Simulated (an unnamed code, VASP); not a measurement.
# Cross-check of Ta (Ta wire along [111], 4 atoms a period) between VASP and the unnamed code, part 2 of 2

Wanted: the spread between two codes on one cell, functional and k mesh. Of the first pair: The structure shown is the start of the unnamed-code relaxation below; VASP solves that cell, so the two are compared at the walk's first step.

VASP 6.6.1 and the unnamed code.

So far: The structure; the unnamed code: relaxation, PBE; VASP: single point, PBE, start cell, pair 1.

## (3) VASP: single point, PBE, start cell, pair 1 (continued)

Level of this step: PBE; plane waves and PAW (Ta_pv) (VASP).

Numbers of over 12 decimals in the logs are rounded to 6 here.

Parts of OUTCAR (step 3):

```text
ion  position               nearest neighbor table
   1  0.372  0.438  0.000-   2 2.88   4 2.88   3 2.88   2 3.32   4 3.32   3 3.32
   2  0.372  0.687  0.333-   1 2.88   4 2.88   1 3.32   4 3.32
   3  0.628  0.313  0.333-   4 2.88   1 2.88   4 3.32   1 3.32
   4  0.628  0.562  0.667-   3 2.88   1 2.88   2 2.88   3 3.32   2 3.32   1 3.32

  LATTYP: Found a simple orthorhombic cell.
 ALAT       =     2.8752040000
 B/A-ratio  =     3.1816872820
 C/A-ratio  =     3.7792101013

 Subroutine GETGRP returns: Found  2 space group operations
 (whereof  1 operations were pure point group operations)

The static configuration has the point symmetry C_1 .
 The point group associated with its full space group is S_2 .

 Found     15 irreducible k-points:

   k-points           NKPTS =     15   k-points in BZ     NKDIM =     15   number of bands    NBANDS=     28

   dimension x,y,z NGX =    60 NGY =   72 NGZ =   20
   dimension x,y,z NGXF=   120 NGYF=  144 NGZF=   40

   ENCUT  =  400.0 eV  29.40 Ry    5.42 a.u.  14.92 17.72  4.69*2*pi/ulx,y,z

   NELECT =      44.0000    total number of electrons

 k-points in reciprocal lattice and weights: Automatic mesh
   0.00000000  0.00000000  0.00000000       0.036
   0.00000000  0.00000000  0.03571429       0.071
   0.00000000  0.00000000  0.07142857       0.071
   0.00000000  0.00000000  0.10714286       0.071
   0.00000000  0.00000000  0.14285714       0.071
   0.00000000  0.00000000  0.17857143       0.071
   0.00000000  0.00000000  0.21428571       0.071
   0.00000000  0.00000000  0.25000000       0.071
   0.00000000  0.00000000  0.28571429       0.071
[...]
0.00000000  0.00000000  0.46428571       0.071
   0.00000000  0.00000000  0.50000000       0.036

 average (electrostatic) potential at core
       1 -43.9041       2 -44.0841       3 -44.0841       4 -43.9041

 E-fermi :  -1.1168

 k-point     1 :       0.0000    0.0000    0.0000
  band No.  band energies     occupation
    ...
     19      -2.0774      2.00000
     20      -1.8711      2.00000
     21      -1.5944      1.99986
     22      -1.2381      1.83764
     23      -1.1235      1.06714
     24      -0.8411      0.00803
     25      -0.8084      0.00418
     26      -0.3903      0.00000
     27      -0.2196      0.00000
     28       0.0028      0.00000

 k-point     2 :       0.0000    0.0000    0.0357
  band No.  band energies     occupation
    ...
     19      -2.0660      2.00000
     20      -1.8613      2.00000
     21      -1.5626      1.99973
     22      -1.2379      1.83699
     23      -1.1358      1.18793
     24      -0.8525      0.01007
     25      -0.7979      0.00339
     26      -0.4016      0.00000
     27      -0.2383      0.00000
     28      -0.0087      0.00000

 k-point     3 :       0.0000    0.0000    0.0714
  band No.  band energies     occupation
    ...
     19      -2.0358      2.00000
     20      -1.8346      2.00000
     21      -1.4698      1.99829
     22      -1.2428      1.85113
     23      -1.1700      1.48680
     24      -0.8797      0.01729
     25      -0.7733      0.00208
     26      -0.4327      0.00000
     27      -0.2949      0.00000
     28      -0.0409      0.00000

  Total       -7.5667364    -10.3558378    -14.6335418      2.4134157      0.2964956      0.6153603
  in kB      -42.4184374    -58.0538867    -82.0343072     13.5293892      1.6621275      3.4496540
  external PRESSURE =     -60.8355438 kB  Pullay stress =       0.0000000 kB

  energy-cutoff  :      400.00
  volume of cell :      285.80
      direct lattice vectors                 reciprocal lattice vectors
     9.148000000  0.000000000  0.000000000     0.109313511  0.000000000  0.000000000
     0.000000000 10.866000000  0.000000000     0.000000000  0.092030186  0.000000000
     0.000000000  0.000000000  2.875204000     0.000000000  0.000000000  0.347801408

 POSITION                                       TOTAL-FORCE (eV/Angst)
 -----------------------------------------------------------------------------------
      3.40000      4.75531      0.00000         1.939148      1.180614     -0.283100
      3.40000      7.46608      0.95840         1.262711     -2.142486     -0.017494
      5.74759      3.39992      0.95840        -1.262711      2.142486      0.017494
      5.74759      6.11069      1.91680        -1.939148     -1.180614      0.283100
 -----------------------------------------------------------------------------------
    total drift:                               -0.000009     -0.000012      0.000259

  FREE ENERGIE OF THE ION-ELECTRON SYSTEM (eV)
  ---------------------------------------------------
  free  energy   TOTEN  =       -37.2442773740 eV

  energy  without entropy=      -37.1732628576  energy(sigma->0) =      -37.20877012

 total charge
# of ion       s       p       d       tot
------------------------------------------
    1        0.375   6.060   2.306   8.740
    2        0.400   6.009   2.313   8.722
    3        0.400   6.009   2.313   8.722
    4        0.375   6.060   2.306   8.740
--------------------------------------------------
tot          1.550  24.138   9.237  34.925

[... 3 further parts left out ...]
```

## (4) Comparison

Known differences besides the potentials themselves: the data sets hold 52 valence electrons in the unnamed code (on its default PAW (the set named soft_2) files) and 44 in VASP; the cutoff is 420 eV in the unnamed code and 400 eV in VASP. Total energies have different zeros and are not compared.

Forces (eV/Å; atoms numbered as in POSCAR):

| atom | unnamed code x, y, z | VASP x, y, z |
| --- | --- | --- |
| Ta1 | 1.928, 1.175, -0.287 | 1.939, 1.181, -0.283 |
| Ta2 | 1.257, -2.133, -0.017 | 1.263, -2.142, -0.017 |
| Ta3 | -1.257, 2.133, 0.017 | -1.263, 2.142, 0.017 |
| Ta4 | -1.928, -1.175, 0.287 | -1.939, -1.181, 0.283 |

The forces differ by 7.1 meV/Å r.m.s., which is 0.5 % of the r.m.s. force of 1.380 eV/Å (both taken over all components).

## (5) the unnamed code: relaxation, PBE

This run makes the geometry at which the two programs are then compared. The cell compared in this pair holds 314.27 Å³, against 285.80 Å³ for the pair before.

The structure compared here is the end of the unnamed-code relaxation.

This is the run of step 2 again, met here at its other cell.

## (6) VASP: single point, PBE, cell relaxed in part, pair 2

The same cell, functional, mesh and smearing now go to VASP, with its own data sets.

INCAR

```
SYSTEM = Ta
PREC = Accurate
ENCUT = 500
EDIFF = 1E-06
NELM = 120
ISMEAR = -1
SIGMA = 0.05
LREAL = .FALSE.
ALGO = Normal
GGA = PE
NBANDS = 28
LASPH = .TRUE.
LORBIT = 11
LWAVE = .FALSE.
LCHARG = .FALSE.
ISIF = 2
GGA_COMPAT = .FALSE.
KPAR = 2
```

POSCAR

```
Ta
1.0
    9.1480000000      0.0000000000      0.0000000000
    0.0000000000     10.8660000000      0.0000000000
    0.0000000000      0.0000000000      3.1615844880
Ta
4
Direct
    0.3357589667      0.5018229541      0.8333674827
    0.5021712456      0.6380292983      0.3333021106
    0.4977844294      0.3619707017      0.3333645561
    0.6641967083      0.4981770459      0.8332991840
```

KPOINTS

```
Automatic mesh
0
Gamma
1 1 28
0 0 0
```

PAW data sets: Ta_pv (PBE family, release 64).

The run is started by

```sh
$ mpirun -np 2 vasp_std
```

What it wrote:

```text
[... set-up lines as in an earlier step ...]
 entering main loop
       N       E                     dE             d eps       ncg     rms          rms(c)
DAV:   1     0.278467467848E+03    0.27847E+03   -0.23255E+04  1136   0.123E+03
DAV:   2    -0.247830489171E+02   -0.30325E+03   -0.29656E+03  1028   0.297E+02
DAV:   3    -0.444471541256E+02   -0.19664E+02   -0.18936E+02  1048   0.606E+01
DAV:   4    -0.455658436160E+02   -0.11187E+01   -0.10686E+01  1228   0.112E+01
[...]
DAV:  17    -0.395060596682E+02   -0.25187E-04   -0.19910E-05   888   0.203E-02    0.332E-03
DAV:  18    -0.395060632029E+02   -0.35347E-05   -0.36076E-06   872   0.137E-02    0.947E-04
DAV:  19    -0.395060634198E+02   -0.21690E-06   -0.44457E-07   628   0.341E-03
   1 F= -.39506063E+02 E0= -.39486951E+02  d E =-.382251E-01
```

OUTCAR, selected parts (step 6):

```text
  Total       -0.4152642      0.0037826      0.0907524     -0.0043288      0.0015038      0.0017580
  in kB       -2.1170662      0.0192842      0.4626665     -0.0220687      0.0076665      0.0089626
  external PRESSURE =      -0.5450385 kB  Pullay stress =       0.0000000 kB

 POSITION                                       TOTAL-FORCE (eV/Angst)
 -----------------------------------------------------------------------------------
      3.07152      5.45281      2.63476        -0.013338      0.000357     -0.000581
      4.59386      6.93283      1.05376        -0.001046      0.009436      0.000499
      4.55373      3.93317      1.05396         0.001046     -0.009436     -0.000499
      6.07607      5.41319      2.63455         0.013338     -0.000357      0.000581
 -----------------------------------------------------------------------------------
    total drift:                               -0.000000      0.000000     -0.000000

  FREE ENERGIE OF THE ION-ELECTRON SYSTEM (eV)
  ---------------------------------------------------
  free  energy   TOTEN  =       -39.5060634198 eV

  energy  without entropy=      -39.4678383328  energy(sigma->0) =      -39.48695088

[... 1 part as in an earlier step ...]

[... 2 further parts left out ...]
[key lines of the parts left out:]
E-fermi :  -1.1383
```

## (7) Differences

What differs besides the data sets and the points named for the pairs above, as far as they apply: the data sets hold 52 valence electrons in the unnamed code (on its default PAW (the set named soft_2) files) and 44 in VASP; the cutoff is 420 eV in the unnamed code and 500 eV in VASP; the unnamed code's pressure holds a Pulay correction, VASP's none. Total energies have different zeros and are not compared.

The two programs side by side:

| quantity | unnamed code | VASP | difference |
| --- | --- | --- | --- |
| pressure (GPa) | -0.07 | -0.05 | -0.02 |

The largest component of a force difference here is 14 meV/Å.

## (8) Summary of results

| Item | Value |
| --- | --- |
| r.m.s. force difference (single point, PBE, start cell, pair 1) | 0.51 % of the r.m.s. force |
| difference in pressure (single point, PBE, cell relaxed in part, pair 2) | -0.018 GPa |
| r.m.s. force difference (single point, PBE, cell relaxed in part, pair 2) | 8.3 meV/Å |

**Reading.** The r.m.s. force difference is 8.3 meV/Å (single point, PBE, cell relaxed in part, pair 2), within the 12 meV/Å picked in this series as the mark of a large difference. The data sets hold unlike numbers of valence electrons (52 in the unnamed code and 44 in VASP), so part of the differences may come from the potentials. Such differences can come from data sets, numerical settings and the points named under the comparisons, not from the functional's error against experiment.

[Lines on the potential files, build, host, timing and source positions are cut from VASP's logs without a mark.]

[Logs are printed without paths, hosts, clocks, repeated set-up lines and the standing remarks that a program may print on its own settings, such as how far it seeks lower states.]

[Hosts, paths, dates, database ids (printed as entryN), source tags and the programs' standing remarks are cut or masked in the printed files.]

[VASP runs that did not converge can be left out without a line of their own.]
